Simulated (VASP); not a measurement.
Output of a VASP run:

File OSZICAR:
```
       N       E                     dE             d eps       ncg     rms          rms(c)
DAV:   1     0.791133029104E+02    0.79113E+02   -0.83823E+03  2288   0.134E+03
DAV:   2    -0.214595151075E+02   -0.10057E+03   -0.96958E+02  2643   0.321E+02
DAV:   3    -0.246459639844E+02   -0.31864E+01   -0.31258E+01  2880   0.508E+01
DAV:   4    -0.246875536308E+02   -0.41590E-01   -0.41465E-01  2696   0.553E+00
DAV:   5    -0.246882130592E+02   -0.65943E-03   -0.65911E-03  2925   0.536E-01    0.270E+01
DAV:   6    -0.213604659543E+02    0.33277E+01   -0.14820E+01  2485   0.316E+01    0.107E+01
DAV:   7    -0.213215180711E+02    0.38948E-01   -0.27950E-01  2532   0.501E+00    0.630E+00
DAV:   8    -0.213002374953E+02    0.21281E-01   -0.51724E-02  2488   0.222E+00    0.359E-01
DAV:   9    -0.212992944117E+02    0.94308E-03   -0.85769E-03  2602   0.623E-01    0.174E-01
DAV:  10    -0.212991157595E+02    0.17865E-03   -0.13542E-03  2537   0.362E-01    0.285E-02
DAV:  11    -0.212991077580E+02    0.80015E-05   -0.41637E-05  2644   0.764E-02    0.183E-02
DAV:  12    -0.212991047717E+02    0.29863E-05   -0.70962E-06  2701   0.283E-02    0.630E-03
DAV:  13    -0.212991045536E+02    0.21809E-06   -0.18265E-07  1905   0.554E-03    0.639E-04
DAV:  14    -0.212991045524E+02    0.11341E-08   -0.74070E-09  1222   0.115E-03
   1 F= -.21299105E+02 E0= -.21298954E+02  d E =-.451550E-03
```

OUTCAR:
```
------------------------ aborting loop because EDIFF is reached ----------------------------------------
  FORCE on cell =-STRESS in cart. coord.  units (eV):
  Direction    XX          YY          ZZ          XY          YZ          ZX
  --------------------------------------------------------------------------------------
  Total        2.9527491      2.9527491      2.9527491      0.0000000      0.0000000      0.0000000
  in kB      221.9698667    221.9698667    221.9698667      0.0000000      0.0000000      0.0000000
  external PRESSURE =     221.9698667 kB  Pullay stress =       0.0000000 kB
  volume of cell :       21.31
      direct lattice vectors                 reciprocal lattice vectors
     0.000000000  2.200582752  2.200582752    -0.227212542  0.227212542  0.227212542
     2.200582752  0.000000000  2.200582752     0.227212542 -0.227212542  0.227212542
     2.200582752  2.200582752  0.000000000     0.227212542  0.227212542 -0.227212542
  FREE ENERGIE OF THE ION-ELECTRON SYSTEM (eV)
  ---------------------------------------------------
  free  energy   TOTEN  =       -21.2991045524 eV

  energy  without entropy=      -21.2986530026  energy(sigma->0) =      -21.29895404
```
(Selected blocks of OUTCAR.)

POSCAR:
```
TaC
1
    0.0000000000     2.2005827517     2.2005827517
    2.2005827517     0.0000000000     2.2005827517
    2.2005827517     2.2005827517     0.0000000000
Ta C
1 1
Direct
  0.0000000000   0.0000000000   0.0000000000
  0.5000000000   0.5000000000   0.5000000000
```

Problem. Reconstruct the remaining input files.

Solution. Several could match; the one computed here: the input of the run itself, revPBE GGA, plane waves, VASP's PBE PAW potentials (set 64).

**KPOINTS**
```
Automatic mesh
0
G
 14 14 14
0 0 0
```

INCAR:
```
! general
SYSTEM  = TaC
PREC    = Accurate
ENCUT   = 520
LREAL   = .FALSE.
LASPH   = .TRUE.

! electronic loop
EDIFF   = 1E-7
NELM    = 100
ALGO    = Normal
LMAXMIX = 6

! smearing
ISMEAR  = 1
SIGMA   = 0.1

! functional
GGA     = RE

! ions
ISIF    = 2

! output
LWAVE   = .FALSE.
LCHARG  = .FALSE.
```

POTCAR, in this order: Ta_pv C (PBE.64 set). Program: vasp_std.

The compound is TaC in the rock salt structure. This cell is one point of a volume scan, at 0.94 of the reference volume. The electron count is odd and the run is not spin-polarised, which forces a metal.
